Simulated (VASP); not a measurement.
A convergence study with VASP on GaSb (zinc blende): one setting is varied, all else stays as given below, so the limit is that of these other settings. The cell's lengths are 1 % over those of the tabulated start and one atom is moved, so it is off equilibrium.

```yaml
crystal:
  lattice:
    - [0.00000, 3.08050, 3.08050]
    - [3.08050, 0.00000, 3.08050]
    - [3.08050, 3.08050, 0.00000]
  atoms:
    - { symbol: Ga, position: [0.00000, 0.00000, 0.00000] }
    - { symbol: Sb, position: [0.24016, 0.25984, 0.25984] }
```

These are PBE GGA, VASP's PBE PAW potentials (set 64) (plane waves; VASP) values and carry that method's errors. The tightest run used: 1000 eV cut-off, 8×8×8 Γ-centred mesh, Gaussian smearing of 0.050 eV, potentials Ga_d Sb.

Gaps are read on the run's mesh, which can miss a band edge.

```tsv
setting	E (eV/atom)	pressure (GPa)	gap on the mesh (eV)	plane waves
ENCUT = 150	-0.0474	-156.87	0.164	259
ENCUT = 200	-3.4521	-20.76	0.162	388
ENCUT = 250	-3.6632	-1.16	0.162	544
ENCUT = 300	-3.6734	1.33	0.162	701
ENCUT = 350	-3.6729	1.27	0.162	893
ENCUT = 400	-3.6725	1.24	0.162	1072
```

Task: These are the cheaper rows. Estimate the results at ENCUT = 1000, and how far the last row shown lies from them.

Result: 
| quantity | tightest run | last row shown is off by |
|---|---|---|
| E (eV/atom) | -3.6731 | 0.0005 |
| pressure (GPa) | 1.39 | -0.15 |
| gap on the mesh (eV) | 0.162 | 0.000 |

Left out are rungs that failed or repeat a setting and relaxations that didn't move; long series are thinned to 24 rows.

The compound is GaSb in the zinc blende structure. The cell was not relaxed at this level, it is distorted from the ideal structure.
